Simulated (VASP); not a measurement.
Here is the system:

```
CELL_PARAMETERS angstrom
     -0.90856     0.90856     0.90856
      0.90856    -0.90856     0.90856
      0.90856     0.90856    -0.90856
ATOMIC_POSITIONS crystal
  H  0.00000 0.00000 0.00000
```

Calculation: PBEsol GGA, VASP's PBE PAW potentials (set 64) (plane waves; VASP 6.6.1). Numerical set-up: 400 eV cut-off, 18×18×18 Γ-centred mesh, Gaussian smearing of 0.050 eV, potentials H.

Energy and stress use the plane-wave basis of the starting cell.

**Question.** The ions, cell shape and volume are relaxed. Give the cell that the relaxation ends in.

**Answer.** 
```
CELL_PARAMETERS angstrom
     -0.89459     0.89459     0.89459
      0.89459    -0.89459     0.89459
      0.89459     0.89459    -0.89459
ATOMIC_POSITIONS crystal
  H  0.00000 0.00000 0.00000
```
Space group Im-3m (229), at a tolerance of 0.03 Å.

**Question.** How do energy and volume change from the first to the last step?

**Answer.** The energy (σ→0) changes by -2.1 meV/atom and the volume by -4.5 %, in 3 ionic steps.

The structure was generated: H was put into the bcc type (Im-3m), which need not be its known phase. This run relaxes it. Symmetry was kept, so distortions that lower it aren't found.
